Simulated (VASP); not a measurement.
VASP runs on CsSbF$_{6}$ (space group R-3) share one base input (LDA (Ceperley-Alder, Perdew-Zunger), plane waves, VASP's LDA PAW potentials (set 64)) and change the settings named in each case.

INCAR:
```
! general
SYSTEM  = CsSbF6
PREC    = Accurate
ENCUT   = 400   ! plane-wave cut-off (eV)
LREAL   = F
LASPH   = T

! electronic loop
EDIFF   = 1E-6
NELM    = 100   ! most electronic steps
ALGO    = Normal   ! blocked Davidson
LMAXMIX = 4

! smearing
ISMEAR  = 0
SIGMA   = 0.01   ! width (eV)

! ions
ISIF    = 2

! output
LWAVE   = F
LCHARG  = F
```

**KPOINTS**
```
Automatic mesh
0
Gamma
5 5 5
0 0 0
```

**POSCAR**
```
CsSbF6
1
    3.9135150000     2.2594690000     2.6796430000
   -3.9135150000     2.2594690000     2.6796430000
    0.0000000000    -4.5189380000     2.6796430000
Cs Sb F
1 1 6
Direct
  0.5000000000   0.5000000000   0.5000000000
  0.0000000000   0.0000000000   0.0000000000
  0.6955700000   0.0781900000   0.8108400000
  0.3044300000   0.9218100000   0.1891600000
  0.8108400000   0.6955700000   0.0781900000
  0.1891600000   0.3044300000   0.9218100000
  0.0781900000   0.8108400000   0.6955700000
  0.9218100000   0.1891600000   0.3044300000
```

POTCAR, in this order: Cs_sv Sb F (LDA.64 set). Program: vasp_std.

```tsv
change	E(σ→0) (eV/atom)	pressure (GPa)	largest force (eV/Å)
base run	-5.0584	-8.85	0.100
GGA = PS, POTCAR Cs_sv Sb F (PBE.64 set)	-4.7583	…	…
GGA_COMPAT = .FALSE., LNONCOLLINEAR = .TRUE., LSORBIT = .TRUE., MAGMOM = 0.0 0.0 0.0 0.0 0.0 0.0 0.0 0.0 0.0 0.0 0.0 0.0 0.0 0.0 0.0 0.0 0.0 0.0 0.0 0.0 0.0 0.0 0.0 0.0, program vasp_ncl	-5.0815	…	…
KPOINTS 7×7×7 Γ-centred mesh	-5.0581	-8.87	0.100
```

Question: Fill in the missing entries.

Answer: 
- GGA = PS, POTCAR Cs_sv Sb F (PBE.64 set), pressure (GPa): -6.04
- GGA = PS, POTCAR Cs_sv Sb F (PBE.64 set), largest force (eV/Å): 0.328
- GGA_COMPAT = .FALSE., LNONCOLLINEAR = .TRUE., LSORBIT = .TRUE., MAGMOM = 0.0 0.0 0.0 0.0 0.0 0.0 0.0 0.0 0.0 0.0 0.0 0.0 0.0 0.0 0.0 0.0 0.0 0.0 0.0 0.0 0.0 0.0 0.0 0.0, program vasp_ncl, pressure (GPa): -8.86
- GGA_COMPAT = .FALSE., LNONCOLLINEAR = .TRUE., LSORBIT = .TRUE., MAGMOM = 0.0 0.0 0.0 0.0 0.0 0.0 0.0 0.0 0.0 0.0 0.0 0.0 0.0 0.0 0.0 0.0 0.0 0.0 0.0 0.0 0.0 0.0 0.0 0.0, program vasp_ncl, largest force (eV/Å): 0.098

Energies of different potentials or functionals have different zeros.  Unless said otherwise, spin-orbit coupling is left out, though it shifts the bands of the heavy elements here. At 400 eV the pressure can carry a Pulay error.

Left out are runs that ran out of time, are held back, or changed the cell or the kind of run, fixed moments of cells without a moment, rows past the twelfth, gaps on odd meshes, pressures of charged cells and columns that move by less than the noise.

The structure comes from a computed database's CsSbF6 entry (R-3); how it stands against other phases isn't given here. The cell was not relaxed at this level, forces remain on its atoms.
